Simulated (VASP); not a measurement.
# K2BrF with PBE: from relaxation to properties, part 2 of 5

What structure does K2BrF take at this level, and what are its properties? The cell is invented: it takes the structure of COD entry 9008651, KCl (space group 225 there), with some of its atoms replaced by other elements, volume scaled by an estimate. It may not be a known or stable phase.

VASP 6.6.1; PBE; plane waves and PAW (Br, K_sv, F); invented cell.

So far, gap on the k-mesh (eV): step 2 (rough relaxation of the start cell) 4.04. The relaxed cell has a = 4.265, c = 21.326 Å (conventional setting).

## 3. Relaxing cell and atoms (PBE)

Properties are meant for the cell that this level of theory prefers, so cell and atoms are relaxed first (ISIF = 3) until forces and stress are small; EDIFFG sets the threshold.

File INCAR:

```
SYSTEM = K2BrF
PREC = Accurate
ENCUT = 520
EDIFF = 1E-06
NELM = 100
ISMEAR = 0
SIGMA = 0.05
LREAL = .FALSE.
ALGO = Normal
GGA = PE
NBANDS = 22
LORBIT = 11
LWAVE = .FALSE.
LCHARG = .FALSE.
KPAR = 2
IBRION = 2
NSW = 60
ISIF = 3
EDIFFG = -0.01
```

File POSCAR:

```
K2BrF
1.0
    2.1324576736      1.2311752990      7.1087864976
   -2.1324576736      1.2311752990      7.1087864976
    0.0000000000     -2.4623495975      7.1087864962
Br K F
1 2 1
Direct
    0.5000000000      0.5000000000      0.5000000000
    0.7343167726      0.7343167726      0.7343167725
    0.2656832274      0.2656832274      0.2656832275
    0.0000000000      0.0000000000      0.0000000000
```

File KPOINTS:

```
Automatic mesh
0
Gamma
7 7 7
0 0 0
```

PAW data sets: Br, K_sv and F (PBE family, release 64).

The run is started by

```bash
> mpirun -np 2 vasp_std
```

What it wrote:

```text
[... set-up lines as in an earlier step ...]
 entering main loop
       N       E                     dE             d eps       ncg     rms          rms(c)
DAV:   1     0.236185399869E+03    0.23619E+03   -0.14564E+04  1936   0.129E+03
DAV:   2     0.146838450611E+01   -0.23472E+03   -0.22309E+03  2452   0.346E+02
DAV:   3    -0.154786469433E+02   -0.16947E+02   -0.16873E+02  3162   0.803E+01
DAV:   4    -0.158349111484E+02   -0.35626E+00   -0.35545E+00  2742   0.113E+01
DAV:   5    -0.158479438720E+02   -0.13033E-01   -0.13032E-01  2834   0.156E+00    0.700E+00
DAV:   6    -0.143161063670E+02    0.15318E+01   -0.58264E+00  2290   0.112E+01    0.391E+00
DAV:   7    -0.142632589523E+02    0.52847E-01   -0.29602E-01  2718   0.286E+00    0.265E+00
DAV:   8    -0.142524743774E+02    0.10785E-01   -0.11306E-01  2302   0.246E+00    0.305E-01
DAV:   9    -0.142561224959E+02   -0.36481E-02   -0.15896E-02  2762   0.689E-01    0.165E-01
DAV:  10    -0.142574068889E+02   -0.12844E-02   -0.19849E-03  2382   0.303E-01    0.841E-02
DAV:  11    -0.142581262002E+02   -0.71931E-03   -0.10728E-03  2242   0.197E-01    0.228E-02
DAV:  12    -0.142581242220E+02    0.19782E-05   -0.57944E-05  2442   0.442E-02    0.108E-02
DAV:  13    -0.142581287473E+02   -0.45252E-05   -0.73609E-06  2364   0.193E-02    0.468E-03
DAV:  14    -0.142581290483E+02   -0.30100E-06   -0.33944E-06  2052   0.118E-02
   1 F= -.14258129E+02 E0= -.14258129E+02  d E =-.142581E+02
 curvature:   0.00 expect dE= 0.000E+00 dE for cont linesearch  0.000E+00
 trial: gam= 0.00000 g(F)=  0.225E-04 g(S)=  0.299E-03 ort = 0.000E+00 (trialstep = 0.100E+01)
 search vector abs. value=  0.322E-03
 bond charge predicted
       N       E                     dE             d eps       ncg     rms          rms(c)
DAV:   1    -0.142603596399E+02   -0.22309E-02   -0.53999E-02  2158   0.185E+00    0.314E-01
DAV:   2    -0.142586888272E+02    0.16708E-02   -0.65020E-03  2368   0.581E-01    0.998E-02
DAV:   3    -0.142584153088E+02    0.27352E-03   -0.49716E-04  2626   0.183E-01    0.639E-02
DAV:   4    -0.142583743167E+02    0.40992E-04   -0.15849E-04  3002   0.727E-02    0.482E-02
DAV:   5    -0.142583854633E+02   -0.11147E-04   -0.17779E-05  3500   0.224E-02    0.874E-03
DAV:   6    -0.142583866604E+02   -0.11971E-05   -0.10779E-05  3102   0.209E-02    0.300E-03
DAV:   7    -0.142583871876E+02   -0.52713E-06   -0.61135E-07  1848   0.496E-03
   2 F= -.14258387E+02 E0= -.14258387E+02  d E =-.258139E-03
[...]
3 F= -.14258555E+02 E0= -.14258555E+02  d E =-.426349E-03
[...]
4 F= -.14258633E+02 E0= -.14258633E+02  d E =-.777189E-04
 ZBRENT: can't locate minimum, use default step
 trial-energy change:   -0.000078  1 .order   -0.000079   -0.000089   -0.000068
 step:   5.2343(harm=  5.6731)  dis= 0.00166  next Energy=   -14.258748 (dE=-0.193E-03)
 bond charge predicted
       N       E                     dE             d eps       ncg     rms          rms(c)
DAV:   1    -0.142604105410E+02   -0.17766E-02   -0.14818E-01  1948   0.277E+00    0.287E-01
DAV:   2    -0.142592272453E+02    0.11833E-02   -0.24047E-03  2428   0.379E-01    0.151E-01
DAV:   3    -0.142587549493E+02    0.47230E-03   -0.55776E-04  2404   0.196E-01    0.576E-02
DAV:   4    -0.142587302218E+02    0.24728E-04   -0.82447E-05  2774   0.626E-02    0.273E-02
DAV:   5    -0.142587288521E+02    0.13698E-05   -0.91635E-06  2734   0.226E-02    0.388E-03
DAV:   6    -0.142587287705E+02    0.81564E-07   -0.71655E-07  1724   0.709E-03
   5 F= -.14258729E+02 E0= -.14258729E+02  d E =-.173373E-03
 curvature:  -3.35 expect dE=-0.666E-05 dE for cont linesearch -0.274E-06
 trial: gam= 0.07761 g(F)=  0.163E-05 g(S)=  0.355E-06 ort =-0.258E-05 (trialstep = 0.209E+01)
 search vector abs. value=  0.208E-05
 reached required accuracy - stopping structural energy minimisation
```

The job ended after 3 min (2 MPI ranks of Intel Xeon 6975P-C (Granite Rapids), shared host; peak memory 1 GiB).

Parts of OUTCAR (step 3):

```text
  LATTYP: Found a trigonal (rhomboedric) cell.
 ALAT       =     7.5231651461
 COS(alpha) =     0.8393097064

The static configuration has the point symmetry D_3d.

 Found     44 irreducible k-points:

   k-points           NKPTS =     44   k-points in BZ     NKDIM =     44   number of bands    NBANDS=     22

   dimension x,y,z NGX =    56 NGY =   56 NGZ =   56
   dimension x,y,z NGXF=   112 NGYF=  112 NGZF=  112

   ENCUT  =  520.0 eV  38.22 Ry    6.18 a.u.  13.99 13.99 13.99*2*pi/ulx,y,z

   NELECT =      32.0000    total number of electrons

 E-fermi :  -1.1415

 k-point     1 :       0.0000    0.0000    0.0000
  band No.  band energies     occupation
    ...
     12      -3.0379      2.00000
     13      -3.0379      2.00000
     14      -2.1816      2.00000
     15      -1.3526      2.00000
     16      -1.3526      2.00000
     17       2.6748      0.00000
     18       5.4685      0.00000
     19       5.9044      0.00000
     20       6.6663      0.00000
     21       6.6663      0.00000
    ...

 k-point     2 :       0.1429    0.0000   -0.0000
  band No.  band energies     occupation
    ...
     12      -3.0630      2.00000
     13      -3.0352      2.00000
     14      -2.1972      2.00000
     15      -1.6656      2.00000
     16      -1.4120      2.00000
     17       3.1059      0.00000
     18       5.7609      0.00000
     19       5.9322      0.00000
     20       6.4027      0.00000
     21       6.9738      0.00000
    ...

  Total        0.0011148      0.0011148     -0.0051906      0.0000000     -0.0000000      0.0000000
  in kB        0.0160336      0.0160336     -0.0746533      0.0000000     -0.0000000      0.0000000
  external PRESSURE =      -0.0141954 kB  Pullay stress =       0.0000000 kB

  energy-cutoff  :      520.00
  volume of cell :      111.40
      direct lattice vectors                 reciprocal lattice vectors
     2.122131202  1.225213308  7.140738206     0.235612199  0.136030772  0.046680508
    -2.122131202  1.225213308  7.140738206    -0.235612199  0.136030772  0.046680508
     0.000000000 -2.450425616  7.140738204     0.000000000 -0.272061544  0.046680527

 POSITION                                       TOTAL-FORCE (eV/Angst)
 -----------------------------------------------------------------------------------
      0.00000      0.00000     10.71111         0.000000      0.000000      0.000000
      0.00000      0.00000     15.73424         0.000000      0.000000      0.004116
      0.00000      0.00000      5.68798         0.000000     -0.000000     -0.004116
     -0.00000      0.00000      0.00000         0.000000      0.000000      0.000000
 -----------------------------------------------------------------------------------
    total drift:                                0.000000      0.000000     -0.000000

  FREE ENERGIE OF THE ION-ELECTRON SYSTEM (eV)
  ---------------------------------------------------
  free  energy   TOTEN  =       -14.2587287705 eV

  energy  without entropy=      -14.2587287705  energy(sigma->0) =      -14.25872877

 total charge
# of ion       s       p       d       tot
------------------------------------------
    1        1.600   3.314   0.001   4.915
    2        1.957   5.581   0.025   7.564
    3        1.957   5.581   0.025   7.564
    4        1.729   4.327   0.000   6.056
--------------------------------------------------
tot          7.243  18.804   0.052  26.099

[... 2 parts as in an earlier step ...]

[... 7 further parts left out ...]
```

CONTCAR:

```
K2BrF
   1.00000000000000
     2.1221312016343803    1.2252133081699363    7.1407382057203543
    -2.1221312016343803    1.2252133081699363    7.1407382057203543
     0.0000000000000000   -2.4504256162429199    7.1407382035475431
  Br              K               F
     1     2     1
Direct
     0.5000000000000000    0.5000000000000000    0.5000000000000000
     0.7344822843477736    0.7344822843477736    0.7344822842476847
     0.2655177156522263    0.2655177156522263    0.2655177157523152
     0.0000000000000000    0.0000000000000000    0.0000000000000000
```

Relaxation path:

| step | energy less that of the first step (eV) | largest force (eV/Å) | pressure (GPa) | volume (Å³) |
| --- | --- | --- | --- | --- |
| 1 | 0.0000 | 0.0153 | -0.11 | 111.98 |
| 2 | -0.0003 | 0.0106 | -0.05 | 111.68 |
| 3 | -0.0004 | 0.0036 | 0.03 | 111.20 |
| 4 | -0.0005 | 0.0033 | 0.03 | 111.25 |
| 5 | -0.0006 | 0.0041 | 0.00 | 111.40 |

| conventional cell, symmetrised | before | after | change |
| --- | --- | --- | --- |
| a (Å) | 4.265 | 4.244 | -0.5 % |
| b (Å) | 4.265 | 4.244 | -0.5 % |
| c (Å) | 21.326 | 21.422 | +0.4 % |
| volume (Å³/atom) | 28.00 | 27.85 | -0.5 % |

Final coordinates:

```
Br K F
1.0
     2.12213    1.22521    7.14074
    -2.12213    1.22521    7.14074
     0.00000   -2.45043    7.14074
Br K F
1 2 1
Direct
  0.50000 0.50000 0.50000
  0.73448 0.73448 0.73448
  0.26552 0.26552 0.26552
  0.00000 0.00000 0.00000
```

Numbers from this step:

| Quantity | Value |
| --- | --- |
| irreducible k-points | 44 |
| Fermi energy | -1.141 eV |
| pressure | -0.001420 GPa |
| SCF cycles over all ionic steps | 39 |
| gap on the k-mesh | 4.027 eV |
| least direct gap on the k-mesh | 4.027 eV |

It ends with a largest force of 0.004 eV/Å and a pressure of 0.00 GPa.

## 4. Density, ELF and potential (PBE)

A single point on the relaxed cell gives a clean self-consistent state, with density, ELF and potential written out.

INCAR, as its differences from that of step 3:

```diff
@@ -13,7 +13,5 @@
 LWAVE = .FALSE.
-LCHARG = .FALSE.
-KPAR = 2
-IBRION = 2
-NSW = 60
-ISIF = 3
-EDIFFG = -0.01
+LCHARG = .TRUE.
+ISIF = 2
+LELF = .TRUE.
+LVHAR = .TRUE.
```

File POSCAR:

```
K2BrF
1.0
    2.1221312016      1.2252133082      7.1407382057
   -2.1221312016      1.2252133082      7.1407382057
    0.0000000000     -2.4504256162      7.1407382035
Br K F
1 2 1
Direct
    0.5000000000      0.5000000000      0.5000000000
    0.7344822843      0.7344822843      0.7344822842
    0.2655177157      0.2655177157      0.2655177158
    0.0000000000      0.0000000000      0.0000000000
```

KPOINTS is that of step 3.

The run is started by

```bash
> mpirun -np 2 vasp_std
```

What it wrote:

```text
[banner, memory and clock lines left out]
running    2 mpi-ranks, on    1 nodes
 distrk:  each k-point on    2 cores,    1 groups
 distr:  one band on    1 cores,    2 groups

 POSCAR found type information on POSCAR BrK F
 POSCAR found :  3 types and       4 ions
 LDA part: xc-table for (Slater+PW92), standard interpolation
 POSCAR, INCAR and KPOINTS ok, starting setup
 FFT: planning ... GRIDC
 FFT: planning ... GRID_SOFT
 FFT: planning ... GRID
 WAVECAR not read
 entering main loop
       N       E                     dE             d eps       ncg     rms          rms(c)
DAV:   1     0.236018030333E+03    0.23602E+03   -0.14518E+04  1936   0.129E+03
DAV:   2     0.117064700186E+01   -0.23485E+03   -0.22374E+03  2442   0.347E+02
DAV:   3    -0.154845906469E+02   -0.16655E+02   -0.16583E+02  3158   0.788E+01
DAV:   4    -0.158332928984E+02   -0.34870E+00   -0.34792E+00  2716   0.112E+01
DAV:   5    -0.158436227913E+02   -0.10330E-01   -0.10329E-01  2792   0.144E+00    0.701E+00
DAV:   6    -0.143143628564E+02    0.15293E+01   -0.58207E+00  2290   0.113E+01    0.394E+00
DAV:   7    -0.142630798707E+02    0.51283E-01   -0.29864E-01  2760   0.286E+00    0.267E+00
DAV:   8    -0.142528917371E+02    0.10188E-01   -0.11366E-01  2302   0.247E+00    0.306E-01
DAV:   9    -0.142564646142E+02   -0.35729E-02   -0.16163E-02  2770   0.694E-01    0.165E-01
DAV:  10    -0.142577394435E+02   -0.12748E-02   -0.19705E-03  2332   0.302E-01    0.839E-02
DAV:  11    -0.142584701483E+02   -0.73070E-03   -0.10720E-03  2236   0.197E-01    0.223E-02
DAV:  12    -0.142584688215E+02    0.13268E-05   -0.55274E-05  2456   0.433E-02    0.110E-02
DAV:  13    -0.142584735054E+02   -0.46839E-05   -0.74907E-06  2352   0.194E-02    0.471E-03
DAV:  14    -0.142584737874E+02   -0.28198E-06   -0.35133E-06  2040   0.119E-02
   1 F= -.14258474E+02 E0= -.14258474E+02  d E =-.193095E-11
```

Wall time 55 s (2 MPI ranks); peak memory 0.66 GiB.

Parts of OUTCAR (step 4):

```text
  LATTYP: Found a trigonal (rhomboedric) cell.
 ALAT       =     7.5494854533
 COS(alpha) =     0.8419699229

The static configuration has the point symmetry D_3d.

 Found     44 irreducible k-points:

   ENCUT  =  520.0 eV  38.22 Ry    6.18 a.u.  14.04 14.04 14.04*2*pi/ulx,y,z

   NELECT =      32.0000    total number of electrons

 E-fermi :  -1.1325

 k-point     1 :       0.0000    0.0000    0.0000
  band No.  band energies     occupation
    ...
     12      -3.0373      2.00000
     13      -3.0373      2.00000
     14      -2.1813      2.00000
     15      -1.3524      2.00000
     16      -1.3524      2.00000
     17       2.6747      0.00000
     18       5.4685      0.00000
     19       5.9044      0.00000
     20       6.6662      0.00000
     21       6.6662      0.00000
    ...

 k-point     2 :       0.1429    0.0000    0.0000
  band No.  band energies     occupation
    ...
     12      -3.0624      2.00000
     13      -3.0346      2.00000
     14      -2.1969      2.00000
     15      -1.6654      2.00000
     16      -1.4118      2.00000
     17       3.1058      0.00000
     18       5.7608      0.00000
     19       5.9321      0.00000
     20       6.4026      0.00000
     21       6.9737      0.00000
    ...

  Total       -0.0048734     -0.0048734     -0.0053121      0.0000000     -0.0000000      0.0000000
  in kB       -0.0700918     -0.0700918     -0.0764005      0.0000000     -0.0000000      0.0000000
  external PRESSURE =      -0.0721947 kB  Pullay stress =       0.0000000 kB

  energy-cutoff  :      520.00
  volume of cell :      111.40
      direct lattice vectors                 reciprocal lattice vectors
     2.122131202  1.225213308  7.140738206     0.235612199  0.136030772  0.046680508
    -2.122131202  1.225213308  7.140738206    -0.235612199  0.136030772  0.046680508
     0.000000000 -2.450425616  7.140738203     0.000000000 -0.272061544  0.046680527

 POSITION                                       TOTAL-FORCE (eV/Angst)
 -----------------------------------------------------------------------------------
      0.00000      0.00000     10.71111        -0.000000     -0.000000      0.000000
      0.00000      0.00000     15.73424         0.000000      0.000000      0.004134
      0.00000      0.00000      5.68798         0.000000     -0.000000     -0.004134
      0.00000      0.00000      0.00000         0.000000     -0.000000      0.000000
 -----------------------------------------------------------------------------------
    total drift:                                0.000000      0.000000     -0.000000

  FREE ENERGIE OF THE ION-ELECTRON SYSTEM (eV)
  ---------------------------------------------------
  free  energy   TOTEN  =       -14.2584737874 eV

  energy  without entropy=      -14.2584737874  energy(sigma->0) =      -14.25847379

 total charge
# of ion       s       p       d       tot
------------------------------------------
    1        1.600   3.314   0.001   4.915
    2        1.957   5.581   0.025   7.564
    3        1.957   5.581   0.025   7.564
    4        1.729   4.327   0.000   6.057
--------------------------------------------------
tot          7.243  18.804   0.052  26.099

[... 3 parts as in an earlier step ...]

[... 7 further parts left out ...]
```

Numbers from this step:

| Quantity | Value |
| --- | --- |
| SCF cycles | 14 |
| Fermi energy | -1.133 eV |
| pressure | -0.007219 GPa |

Valence electrons inside each PAW sphere by angular momentum. Sphere charges, by row:

| atom | s (e) | p (e) | d (e) | tot (e) |
| --- | --- | --- | --- | --- |
| Br1 | 1.6 | 3.314 | 0.001 | 4.915 |
| K2 | 1.957 | 5.581 | 0.025 | 7.564 |
| K3 | 1.957 | 5.581 | 0.025 | 7.564 |
| F4 | 1.729 | 4.327 | 0 | 6.057 |

Electrostatic potential energy in the ac plane of the conventional cell at fractional y = 0.000, with atoms of Br and K and F within 0.2 Å of it. With pseudopotentials it is smooth inside the atoms' cores, unlike the true potential.

Ten even steps from '0' (-26 eV) to '9' (6 eV), each cell a mean:
```
35999988999974
99999888889999
99999999999999
99999999999999
99999999999999
55688999998765
23568999987643
77889999999877
99999999999999
99999888889999
78999999999988
00279999998400
01379999998620
99999988999999
99999888889999
99999999999999
66789999998876
23568999987642
66789999998876
99999999999999
99999999999999
99999988999999
99999888889999
13899998999962
```
Columns run along a (4.2 Å; values clipped at the 3rd and 97th percentile), rows up along c (21.4 Å), edges of the conventional cell, whose origin can differ from the input's. Atoms in or near the plane, at fractional coordinates: Br at (0.00, 0.50), K at (0.00, 0.73), K at (0.00, 0.27), F at (0.00, 0.00).

ELF in the ac plane of the conventional cell at fractional y = 0.000, with atoms of Br and K and F within 0.2 Å of it. It is the smooth field of the valence electrons, not physical close to the nuclei.

Values, 24 rows by 14 columns, each cell a mean:
```
0.72 0.74 0.63 0.37 0.11 0.03 0.06 0.07 0.04 0.05 0.21 0.50 0.70 0.74
0.23 0.18 0.09 0.03 0.03 0.11 0.23 0.26 0.17 0.06 0.02 0.05 0.13 0.21
0.01 0.01 0.02 0.06 0.09 0.12 0.14 0.15 0.13 0.11 0.08 0.04 0.02 0.01
0.01 0.02 0.10 0.31 0.53 0.66 0.72 0.73 0.70 0.61 0.44 0.20 0.05 0.01
0.10 0.07 0.06 0.18 0.41 0.62 0.72 0.74 0.69 0.54 0.30 0.11 0.06 0.08
0.70 0.70 0.58 0.31 0.09 0.10 0.21 0.25 0.16 0.08 0.17 0.45 0.66 0.70
0.55 0.73 0.81 0.62 0.19 0.02 0.03 0.03 0.02 0.06 0.38 0.75 0.80 0.63
0.55 0.48 0.31 0.11 0.04 0.11 0.22 0.25 0.17 0.07 0.06 0.19 0.40 0.52
0.01 0.01 0.01 0.01 0.03 0.06 0.08 0.08 0.07 0.05 0.02 0.01 0.01 0.01
0.17 0.12 0.05 0.02 0.03 0.09 0.18 0.21 0.14 0.06 0.02 0.03 0.08 0.15
0.76 0.72 0.60 0.40 0.19 0.06 0.06 0.07 0.05 0.10 0.28 0.50 0.67 0.74
0.65 0.79 0.86 0.84 0.71 0.38 0.07 0.03 0.18 0.56 0.79 0.86 0.84 0.72
0.74 0.82 0.86 0.81 0.65 0.32 0.06 0.02 0.15 0.48 0.74 0.84 0.85 0.78
0.68 0.62 0.48 0.28 0.11 0.06 0.09 0.11 0.07 0.06 0.18 0.37 0.56 0.66
0.09 0.06 0.02 0.01 0.03 0.08 0.15 0.17 0.12 0.05 0.02 0.01 0.04 0.08
0.04 0.03 0.01 0.02 0.04 0.08 0.11 0.12 0.10 0.06 0.03 0.01 0.02 0.04
0.66 0.61 0.44 0.19 0.05 0.09 0.19 0.22 0.14 0.05 0.09 0.31 0.54 0.65
0.52 0.72 0.82 0.65 0.20 0.02 0.02 0.02 0.01 0.06 0.41 0.77 0.80 0.62
0.64 0.59 0.44 0.21 0.09 0.18 0.32 0.36 0.26 0.13 0.12 0.32 0.53 0.63
0.04 0.03 0.07 0.24 0.49 0.68 0.76 0.77 0.73 0.61 0.38 0.14 0.04 0.03
0.01 0.02 0.09 0.27 0.46 0.58 0.63 0.64 0.61 0.54 0.38 0.17 0.05 0.01
0.01 0.01 0.02 0.03 0.05 0.08 0.10 0.11 0.09 0.06 0.04 0.02 0.01 0.01
0.35 0.29 0.16 0.05 0.03 0.10 0.23 0.27 0.17 0.06 0.03 0.09 0.23 0.33
0.70 0.77 0.71 0.45 0.15 0.03 0.03 0.04 0.02 0.06 0.28 0.59 0.76 0.75
```
Columns run along a (4.2 Å), rows up along c (21.4 Å), edges of the conventional cell, whose origin can differ from the input's. Atoms in or near the plane, at fractional coordinates: Br at (0.00, 0.50), K at (0.00, 0.73), K at (0.00, 0.27), F at (0.00, 0.00).

Valence density in the ac plane of the conventional cell at fractional y = 0.000, with atoms of Br and K and F within 0.2 Å of it. It is the smooth field of the valence electrons, not physical close to the nuclei.

Ten steps, logarithmic in the rise over the least value, from '0' (0.01 × 1e0 e/Å³) to '9' (6.88 × 1e0 e/Å³), each cell a mean:
```
97521000001368
11000111110001
00000111110000
00011233221000
10011222221100
76521000001357
88641000002578
44210111101134
00000111100000
00000111110000
33221000011233
45542100123555
55542100013455
32211011101122
00000111110000
00000111100000
55311011101245
88641000012578
65421111111346
00011223221000
00011222221000
00000111110000
21100111110012
98531000002479
```
Columns run along a (4.2 Å), rows up along c (21.4 Å), edges of the conventional cell, whose origin can differ from the input's. Atoms in or near the plane, at fractional coordinates: Br at (0.00, 0.50), K at (0.00, 0.73), K at (0.00, 0.27), F at (0.00, 0.00).

In this run the pressure is -0.01 GPa, small enough to go on.

(Part 2 of 5 ends here.)

[Lines on the potential files, build, host, timing and source positions are cut from VASP's logs without a mark.]

[Logs are printed without paths, hosts, clocks, repeated set-up lines and the standing remarks that a program may print on its own settings, such as how far it seeks lower states.]

[Hosts, paths, dates, database ids (printed as entryN), source tags and the programs' standing remarks are cut or masked in the printed files.]

[A measured line is paired with the nearest computed mode of its activity, which favours agreement.]

[In band tables of VASP the shares of atoms and orbitals are scaled to a sum of 1 inside the atoms' spheres.]
